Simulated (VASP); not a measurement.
# Cs2KTlF6 (Fm-3m) in VASP: single point with r2SCAN

Aim: the single point of Cs2KTlF6 with r2SCAN.

Program: VASP 6.6.1. These are calculated values, not measurements. Logs are shortened: lines on timing, memory, paths and dates and some standing lists are left out, and cuts for length are marked.

### Step 1. The cell of the first run

It takes space group Fm-3m (No. 225, cubic). The conventional cell has a = 9.412 Å, b = 9.412 Å, c = 9.412 Å, α = 90.00°, β = 90.00°, γ = 90.00°. F (site symmetry 4mm) has 1 Tl at 2.17 Å and 1 K at 2.54 Å within 2.9 Å. K (site symmetry m-3m) has 6 F at 2.54 Å within 3.3 Å. Within 2.9 Å of Tl (site symmetry m-3m) lie 6 F at 2.17 Å. Within 4.4 Å of Cs (site symmetry -43m) lie 12 F at 3.33 Å and 4 K at 4.08 Å and 4 Tl at 4.08 Å.

### Step 2. Single point, r2SCAN

Input file POSCAR:

```
Cs2KTlF6
1.0
    0.0000000000      4.7059780000      4.7059780000
    4.7059780000      0.0000000000      4.7059780000
    4.7059780000      4.7059780000      0.0000000000
F K Tl Cs
6 1 1 2
Direct
    0.7694146610      0.2305853390      0.2305853390
    0.2305853390      0.7694146610      0.2305853390
    0.2305853390      0.7694146610      0.7694146610
    0.7694146610      0.2305853390      0.7694146610
    0.2305853390      0.2305853390      0.7694146610
    0.7694146610      0.7694146610      0.2305853390
    0.5000000000      0.5000000000      0.5000000000
    0.0000000000      0.0000000000      0.0000000000
    0.2500000000      0.2500000000      0.2500000000
    0.7500000000      0.7500000000      0.7500000000
```

Input file INCAR.step1:

```
SYSTEM = Cs2KTlF6
ALGO = Normal ; EDIFF = 1E-5
ENCUT = 660 ; GGA = PE
GGA_COMPAT = .FALSE. ; ISMEAR = 0
LASPH = .TRUE. ; LCHARG = .FALSE.
LREAL = .FALSE. ; LWAVE = .TRUE.
NBANDS = 52 ; NELM = 120
PREC = Accurate ; SIGMA = 0.2213
```

Input file INCAR.step2:

```
SYSTEM = Cs2KTlF6
ALGO = Normal ; EDIFF = 1E-6
ENCUT = 660 ; GGA_COMPAT = .FALSE.
ISIF = 2 ; ISMEAR = 0
ISTART = 1 ; LASPH = .TRUE.
LCHARG = .FALSE. ; LMIXTAU = .TRUE.
LREAL = .FALSE. ; LWAVE = .FALSE.
METAGGA = R2SCAN ; NBANDS = 52
NELM = 120 ; PREC = Accurate
SIGMA = 0.2213
```

Input file KPOINTS:

```
k-points
0
G
  5 5 5
  0 0 0
```

Potentials or basis: VASP PAW PBE potentials, release 64 (F, K_sv, Tl_d, Cs_sv).

Launch:

```bash
$ cat potpaw_PBE.64/F/POTCAR potpaw_PBE.64/K_sv/POTCAR potpaw_PBE.64/Tl_d/POTCAR potpaw_PBE.64/Cs_sv/POTCAR > POTCAR
$ cp INCAR.step1 INCAR
$ mpirun -np 1 vasp_std > vasp.out
$ cp INCAR.step2 INCAR
$ mpirun -np 1 vasp_std > vasp.out
```

OUTCAR:

```text
SYSTEM = Cs2KTlF6
   EDIFF = 1E-6
   ENCUT = 660
   ISIF = 2
   ISMEAR = 0
   ISTART = 1
   LASPH = .TRUE.
   LREAL = .FALSE.
   METAGGA = R2SCAN
   NELM = 120
   PREC = Accurate

 ion  position               nearest neighbor table
   1  0.769  0.231  0.231-   8 2.17   7 2.54
   2  0.231  0.769  0.231-   8 2.17   7 2.54
   3  0.231  0.769  0.769-   8 2.17   7 2.54
   4  0.769  0.231  0.769-   8 2.17   7 2.54
   5  0.231  0.231  0.769-   8 2.17   7 2.54
   6  0.769  0.769  0.231-   8 2.17   7 2.54
   7  0.500  0.500  0.500-   1 2.54   2 2.54   3 2.54   4 2.54   5 2.54   6 2.54
   8  0.000  0.000  0.000-   1 2.17   2 2.17   3 2.17   4 2.17   5 2.17   6 2.17
   9  0.250  0.250  0.250-
  10  0.750  0.750  0.750-

  LATTYP: Found a face centered cubic cell.
 ALAT       =     9.4119560000

  Lattice vectors:

 A1 = (   0.0000000000,   4.7059780000,   4.7059780000)
 A2 = (   4.7059780000,   0.0000000000,   4.7059780000)
 A3 = (   4.7059780000,   4.7059780000,   0.0000000000)

Analysis of symmetry for initial positions (statically):
=====================================================================
 Subroutine PRICEL returns:
 Original cell was already a primitive cell.

 Routine SETGRP: Setting up the symmetry group for a
 face centered cubic supercell.

 Subroutine GETGRP returns: Found 48 space group operations
 (whereof 48 operations were pure point group operations)
 out of a pool of 48 trial point group operations.

The static configuration has the point symmetry O_h .

Analysis of symmetry for dynamics (positions and initial velocities):
=====================================================================
 Subroutine PRICEL returns:
 Original cell was already a primitive cell.

 Routine SETGRP: Setting up the symmetry group for a
 face centered cubic supercell.

 Subroutine GETGRP returns: Found 48 space group operations
 (whereof 48 operations were pure point group operations)
 out of a pool of 48 trial point group operations.

The dynamic configuration has the point symmetry O_h .

 Subroutine INISYM returns: Found 48 space group operations
 (whereof 48 operations are pure point group operations),
 and found     1 'primitive' translations

----------------------------------------------------------------------------------------

                                     Primitive cell

  volume of cell :     208.4393

  direct lattice vectors                    reciprocal lattice vectors
     0.000000000  4.705978000  4.705978000    -0.106247841  0.106247841  0.106247841
     4.705978000  0.000000000  4.705978000     0.106247841 -0.106247841  0.106247841
     4.705978000  4.705978000  0.000000000     0.106247841  0.106247841 -0.106247841

  length of vectors
     6.655257912  6.655257912  6.655257912     0.184026658  0.184026658  0.184026658

  position of ions in fractional coordinates (direct lattice)
     0.769414661  0.230585339  0.230585339
     0.230585339  0.769414661  0.230585339
     0.230585339  0.769414661  0.769414661
     0.769414661  0.230585339  0.769414661
     0.230585339  0.230585339  0.769414661
     0.769414661  0.769414661  0.230585339
     0.500000000  0.500000000  0.500000000
     0.000000000  0.000000000  0.000000000
     0.250000000  0.250000000  0.250000000
     0.750000000  0.750000000  0.750000000

  ion indices of the primitive-cell ions
   primitive index   ion index
                 1           1
                 2           2
                 3           3
                 4           4
                 5           5
                 6           6
                 7           7
                 8           8
                 9           9
                10          10

----------------------------------------------------------------------------------------

 KPOINTS: k-points

Automatic generation of k-mesh.
 Grid dimensions read from file:
 generate k-points for:    5    5    5

 Generating k-lattice:

  Cartesian coordinates                     Fractional coordinates (reciprocal lattice)
    -0.021249568  0.021249568  0.021249568     0.200000000  0.000000000  0.000000000
     0.021249568 -0.021249568  0.021249568     0.000000000  0.200000000  0.000000000
     0.021249568  0.021249568 -0.021249568     0.000000000  0.000000000  0.200000000

  Length of vectors
     0.036805332  0.036805332  0.036805332

  Shift w.r.t. Gamma in fractional coordinates (k-lattice)
     0.000000000  0.000000000  0.000000000

 Subroutine IBZKPT returns following result:
 ===========================================

 Found     10 irreducible k-points:

 Following reciprocal coordinates:
            Coordinates               Weight
  0.000000  0.000000  0.000000      1.000000
  0.200000  0.000000  0.000000      8.000000
  0.400000  0.000000  0.000000      8.000000
  0.200000  0.200000  0.000000      6.000000
  0.400000  0.200000  0.000000     24.000000
 -0.400000  0.200000  0.000000     24.000000
 -0.200000  0.200000  0.000000     12.000000
  0.400000  0.400000  0.000000      6.000000
 -0.400000  0.400000  0.000000     12.000000
 -0.400000  0.400000  0.200000     24.000000
   k-points           NKPTS =     10   k-points in BZ     NKDIM =     10   number of bands    NBANDS=     52
   number of dos      NEDOS =    301   number of ions     NIONS =     10
   total plane-waves  NPLWV = 175616
   dimension x,y,z NGX =    56 NGY =   56 NGZ =   56
   dimension x,y,z NGXF=   112 NGYF=  112 NGZF=  112
   ions per type =               6   1   1   2
   NGX,Y,Z   is equivalent  to a cutoff of  13.99, 13.99, 13.99 a.u.
   NGXF,Y,Z  is equivalent  to a cutoff of  27.98, 27.98, 27.98 a.u.
 SYSTEM =  Cs2KTlF6
   PREC   = accura    normal or accurate (medium, high low for compatibility)
   ISTART =      1    job   : 0-new  1-cont  2-samecut
   ICHARG =      0    charge: 1-file 2-atom 10-const
   ISPIN  =      1    spin polarized calculation?
   LNONCOLLINEAR =      F non collinear calculations
   LSORBIT =      F    spin-orbit coupling
   LASPH  =      T    aspherical Exc in radial PAW
   ENCUT  =  660.0 eV  48.51 Ry    6.96 a.u.  13.94 13.94 13.94*2*pi/ulx,y,z
   NELM   =    120;   NELMIN=  2; NELMDL=  0     # of ELM steps
   EDIFF  = 0.1E-05   stopping-criterion for ELM
   LREAL  =      F    real-space projection
   EDIFFG = 0.1E-04   stopping-criterion for IOM
   NSW    =      0    number of steps for IOM
   IBRION =     -1    ionic relax: 0-MD 1-quasi-New 2-CG
   NFREE  =      0    steps in history (QN), initial steepest desc. (CG)
   ISIF   =      2    stress and relaxation
   ISYM   =      2    0-nonsym 1-usesym 2-fastsym
   POTIM  = 0.5000    time-step for ionic-motion
   TEBEG  =    0.0;   TEEND  =   0.0 temperature during run
   PSTRESS=    0.0 pullay stress
   NELECT =      82.0000    total number of electrons
   NUPDOWN=      -1.0000    fix difference up-down
   EMIN   =  10.00;   EMAX   =-10.00  energy-range for DOS
   EFERMI =   0.00;   METHOD = LEGACY
   ISMEAR =     0;   SIGMA  =   0.22  broadening in eV -4-tet -1-fermi 0-gaus
   EFERMI_NEDOS =   21; number of points for ismear=-14 and -15
   IALGO  =     38    algorithm
   IMIX   =      4    mixing-type and parameters
     AMIX     =   0.40;   BMIX     =  1.00
     AMIX_MAG =   1.60;   BMIX_MAG =  1.00
  volume/ion in A,a.u.               =      20.84       140.66
  Fermi-wavevector in a.u.,A,eV,Ry     =   1.199553  2.266827 19.577806  1.438928
  Thomas-Fermi vector in A             =   2.335413
   LORBIT       =      0    0 simple, 1 ext, 2 COOP (PROOUT), +10 PAW based schemes
   METAGGA = R2SCAN    functional components
   LHFCALC =     F    Hartree Fock is set to
   AEXX    =    0.0000 exact exchange contribution
   IVDW    =     0    specifies the selected vdW correction
   LEPSILON=     F    determine dielectric tensor
   LRPA    =     F    only Hartree local field effects (RPA)
 non-spin polarized calculation
 Gauss-broadening in eV      SIGMA  =   0.22
  energy-cutoff  :      660.00
  volume of cell :      208.44
 maximum number of plane-waves:      8044
   NGX = 27   NGY = 27   NGZ = 27

 number of electron      81.9999984 magnetization

 Free energy of the ion-electron system (eV)
  ---------------------------------------------------
  ext. energy  EPLUGINS =         0.00000000
  ---------------------------------------------------
  free energy    TOTEN  =      -154.65963992 eV

  energy without entropy =     -154.65963992  energy(sigma->0) =     -154.65963992

 E-fermi :  -1.1197     XC(G=0):  -9.1261

 val. band max:       -2.1301213757   @ k =   0.4000   0.0000   0.0000
 cond. band min:       2.4301425632   @ k =   0.0000   0.0000   0.0000
 fundamental gap:      4.5602639389
 Fermi energy:        -1.1197184176

 k-point     1 :       0.0000    0.0000    0.0000
  band No.  band energies     occupation
      1     -28.6898      2.00000
      2     -23.1440      2.00000
      3     -22.9337      2.00000
      4     -22.9337      2.00000
      5     -22.9140      2.00000
      6     -22.9140      2.00000
[... 44 lines left out ...]
     51       8.4141      0.00000
     52      10.4659      0.00000

 k-point     2 :       0.2000    0.0000    0.0000
  band No.  band energies     occupation
      1     -28.6897      2.00000
      2     -23.1446      2.00000
      3     -22.9427      2.00000
      4     -22.9427      2.00000
      5     -22.9101      2.00000
      6     -22.9050      2.00000
[... 44 lines left out ...]
     51       8.5545      0.00000
     52       9.4606      0.00000
[... 383 lines left out ...]
     51       8.5641      0.00000
     52       8.8202      0.00000

 k-point    10 :      -0.4000    0.4000    0.2000
  band No.  band energies     occupation
      1     -28.6894      2.00000
      2     -23.1303      2.00000
      3     -22.9477      2.00000
      4     -22.9371      2.00000
      5     -22.9192      2.00000
      6     -22.9121      2.00000
[... 44 lines left out ...]
     51       8.5730      0.00000
     52       8.7547      0.00000

------------------------ aborting loop because EDIFF is reached ----------------------------------------

  FORCE on cell =-STRESS in cart. coord.  units (eV):
  Direction    XX          YY          ZZ          XY          YZ          ZX
  --------------------------------------------------------------------------------------
  -------------------------------------------------------------------------------------
  Total       -0.2810458     -0.2810458     -0.2810458      0.0000000      0.0000000      0.0000000
  in kB       -2.1602700     -2.1602700     -2.1602700      0.0000000      0.0000000      0.0000000
  external PRESSURE =      -2.1602700 kB  Pullay stress =       0.0000000 kB

 VOLUME and BASIS-vectors are now :
 -----------------------------------------------------------------------------
  energy-cutoff  :      660.00
  volume of cell :      208.44
      direct lattice vectors                 reciprocal lattice vectors
     0.000000000  4.705978000  4.705978000    -0.106247841  0.106247841  0.106247841
     4.705978000  0.000000000  4.705978000     0.106247841 -0.106247841  0.106247841
     4.705978000  4.705978000  0.000000000     0.106247841  0.106247841 -0.106247841

 POSITION                                       TOTAL-FORCE (eV/Angst)
 -----------------------------------------------------------------------------------
      2.17026      4.70598      4.70598         0.036573      0.000000      0.000000
      4.70598      2.17026      4.70598         0.000000      0.036573      0.000000
      7.24170      4.70598      4.70598        -0.036573      0.000000      0.000000
      4.70598      7.24170      4.70598         0.000000     -0.036573      0.000000
      4.70598      4.70598      2.17026         0.000000      0.000000      0.036573
      4.70598      4.70598      7.24170         0.000000      0.000000     -0.036573
      4.70598      4.70598      4.70598         0.000000      0.000000      0.000000
      0.00000      0.00000      0.00000         0.000000      0.000000      0.000000
      2.35299      2.35299      2.35299        -0.000000      0.000000      0.000000
      7.05897      7.05897      7.05897        -0.000000     -0.000000      0.000000
 -----------------------------------------------------------------------------------
    total drift:                                0.000000      0.000000      0.000000

  FREE ENERGIE OF THE ION-ELECTRON SYSTEM (eV)
  ---------------------------------------------------
  free  energy   TOTEN  =      -154.6596399170 eV

  energy  without entropy=     -154.6596399169  energy(sigma->0) =     -154.65963992
```

It took 9.7 min on 1 thread of Intel Xeon 8481C, shared host; peak memory 0.56 GiB.

Results:

| Property | Result |
| --- | --- |
| Free energy | -154.6596 eV |
| Pressure | -0.2 GPa |
| Largest force | 0.037 eV/Å |
| Band gap on the k mesh | 4.56 eV (least direct gap 4.74 eV) |

Forces in eV/Å, atoms in the order of the input:
```
F    0.037  0.000  0.000
F    0.000  0.037  0.000
F   -0.037  0.000  0.000
F    0.000 -0.037  0.000
F    0.000  0.000  0.037
F    0.000  0.000 -0.037
K    0.000  0.000  0.000
Tl   0.000  0.000  0.000
Cs   0.000  0.000  0.000
Cs   0.000  0.000  0.000
```

Caveat: the PAW data sets were made with another functional, which shifts forces and pressure a little; spin-orbit coupling is left out, which moves the levels of the heavy elements; an odd mesh through Γ misses points on the zone boundary, where band edges can lie.
